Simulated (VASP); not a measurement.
Level of theory: PBE GGA, VASP's PBE PAW potentials (set 64) (plane waves; VASP).

The input files of a VASP run:

File KPOINTS:
```
Automatic mesh
0
gamma
  5 5 1
```

### POSCAR
```
Au16HO
5.8764810
  0.9999999583   0.0000000000   0.0000000000
  0.0000000000   0.9999999583   0.0000000000
  0.0000000000   0.0000000000   3.4870070267
Au O H
16 1 1
Cartesian
  0.2513166354   0.2513166354   1.2147056758
  0.7486833229   0.2513166354   1.2147056758
  0.2513166354   0.7486833229   1.2147056758
  0.7486833229   0.7486833229   1.2147056758
  0.9999999583   0.0000000000   1.5604943684
  0.4999999791   0.0000000000   1.5659932073
  0.9999999583   0.4999999791   1.5659932073
  0.4999999791   0.4999999791   1.5752481671
  0.2459233325   0.2459233325   1.9217439638
  0.7540766257   0.2459233325   1.9217439638
  0.2459233325   0.7540766257   1.9217439638
  0.7540766257   0.7540766257   1.9217439638
  0.9999999583   0.0000000000   2.2795923579
  0.4999999791   0.0000000000   2.2667454880
  0.9999999583   0.4999999791   2.2667454880
  0.4999999791   0.4999999791   2.2583809699
  0.9999999583   0.0000000000   2.6317459225
  0.9999999583   0.0000000000   2.7970045820
```

**INCAR**
```
LDIPOL=.True.
ALGO=Normal
PREC=Normal
LREAL=.False.
ENCUT=400   # plane-wave cut-off (eV)
IDIPOL=3
LASPH=.True.   # aspherical one-centre terms
LVHAR=.True.
LMAXMIX=6   # l cut-off of mixed one-centre charges
LWAVE=.False.
NELM=100
LORBIT=11
GGA=PE   # PBE
SIGMA=0.1   # width (eV)
ISMEAR=1   # Methfessel-Paxton
EDIFF=1E-6   # SCF stop (eV)
SYSTEM=Au16HO
DIPOL=0.5 0.5 0.5
LCHARG=.False.
NELMIN=4
```

POTCAR, in this order: Au O H (PBE.64 set). Program: vasp_std. Read from the step before: WAVECAR.

The run wrote:

File OSZICAR:
```
       N       E                     dE             d eps       ncg     rms          rms(c)
DAV:   1    -0.565849009366E+02   -0.56585E+02   -0.11494E-03  1408   0.185E-01    0.623E-02
DAV:   2    -0.565860052695E+02   -0.11043E-02   -0.12378E-02  1652   0.584E-01    0.249E-01
DAV:   3    -0.565846399441E+02    0.13653E-02   -0.71130E-03  1796   0.346E-01    0.290E-02
DAV:   4    -0.565846863150E+02   -0.46371E-04   -0.10606E-04  1421   0.625E-02    0.848E-03
DAV:   5    -0.565846881044E+02   -0.17895E-05   -0.14212E-05  1440   0.143E-02    0.546E-03
DAV:   6    -0.565846882453E+02   -0.14092E-06   -0.89687E-07   853   0.331E-03
   1 F= -.56584688E+02 E0= -.56585675E+02  d E =0.295897E-02
```

File OUTCAR:
```
------------------------ aborting loop because EDIFF is reached ----------------------------------------
  FORCE on cell =-STRESS in cart. coord.  units (eV):
  Direction    XX          YY          ZZ          XY          YZ          ZX
  --------------------------------------------------------------------------------------
  Total       -9.7625922     -9.7625922     -0.6543931      0.0000000      0.0000000      0.0000000
  in kB      -22.1040033    -22.1040033     -1.4816461      0.0000000      0.0000000      0.0000000
  external PRESSURE =     -15.2298842 kB  Pullay stress =       0.0000000 kB
  volume of cell :      707.63
      direct lattice vectors                 reciprocal lattice vectors
     5.876480755  0.000000000  0.000000000     0.170169876  0.000000000  0.000000000
     0.000000000  5.876480755  0.000000000     0.000000000  0.170169876  0.000000000
     0.000000000  0.000000000 20.491330539     0.000000000  0.000000000  0.048801126
 POSITION                                       TOTAL-FORCE (eV/Angst)
 -----------------------------------------------------------------------------------
      1.47686      1.47686      7.13819         0.006778      0.006778      0.011258
      4.39962      1.47686      7.13819        -0.006778      0.006778      0.011258
      1.47686      4.39962      7.13819         0.006778     -0.006778      0.011258
      4.39962      4.39962      7.13819        -0.006778     -0.006778      0.011258
      0.00000      0.00000      9.17022        -0.000000      0.000000     -0.051196
      2.93824      0.00000      9.20253         0.000000      0.000000     -0.044584
      0.00000      2.93824      9.20253        -0.000000      0.000000     -0.044584
      2.93824      2.93824      9.25692         0.000000      0.000000     -0.055194
      1.44516      1.44516     11.29309         0.021174      0.021174      0.003004
      4.43132      1.44516     11.29309        -0.021174      0.021174      0.003004
      1.44516      4.43132     11.29309         0.021174     -0.021174      0.003004
      4.43132      4.43132     11.29309        -0.021174     -0.021174      0.003004
      0.00000      0.00000     13.39598         0.000000      0.000000      0.181990
      2.93824      0.00000     13.32049         0.000000      0.000000      0.014756
      0.00000      2.93824     13.32049         0.000000      0.000000      0.014756
      2.93824      2.93824     13.27133         0.000000      0.000000      0.030856
      0.00000      0.00000     15.46540         0.000000      0.000000     -0.001659
      0.00000      0.00000     16.43654         0.000000      0.000000     -0.102189
 -----------------------------------------------------------------------------------
    total drift:                                0.000000     -0.000000      0.003820
  FREE ENERGIE OF THE ION-ELECTRON SYSTEM (eV)
  ---------------------------------------------------
  free  energy   TOTEN  =       -56.5846882453 eV

  energy  without entropy=      -56.5876472154  energy(sigma->0) =      -56.58567457

 total charge

# of ion       s       p       d       tot
------------------------------------------
    1        0.552   0.208   8.783   9.544
    2        0.552   0.208   8.783   9.544
    3        0.552   0.208   8.783   9.544
    4        0.552   0.208   8.783   9.544
    5        0.512   0.309   8.771   9.591
    6        0.514   0.304   8.772   9.590
    7        0.514   0.304   8.772   9.590
    8        0.509   0.304   8.769   9.582
    9        0.509   0.318   8.769   9.595
   10        0.509   0.318   8.769   9.595
   11        0.509   0.318   8.769   9.595
   12        0.509   0.318   8.769   9.595
   13        0.489   0.315   8.728   9.531
   14        0.526   0.205   8.811   9.543
   15        0.526   0.205   8.811   9.543
   16        0.556   0.214   8.786   9.556
   17        1.566   3.505   0.000   5.072
   18        0.606   0.118   0.000   0.724
--------------------------------------------------
tot         10.562   7.888 140.426 158.876
```
(Selected blocks of OUTCAR.)

The run did not end as a converged relaxation.  At this cut-off the stress carries a Pulay error, which pulls relaxed volumes low.

The cell is a thin slab with vacuum, built from Au (fcc): (100) face, OH adsorbed.
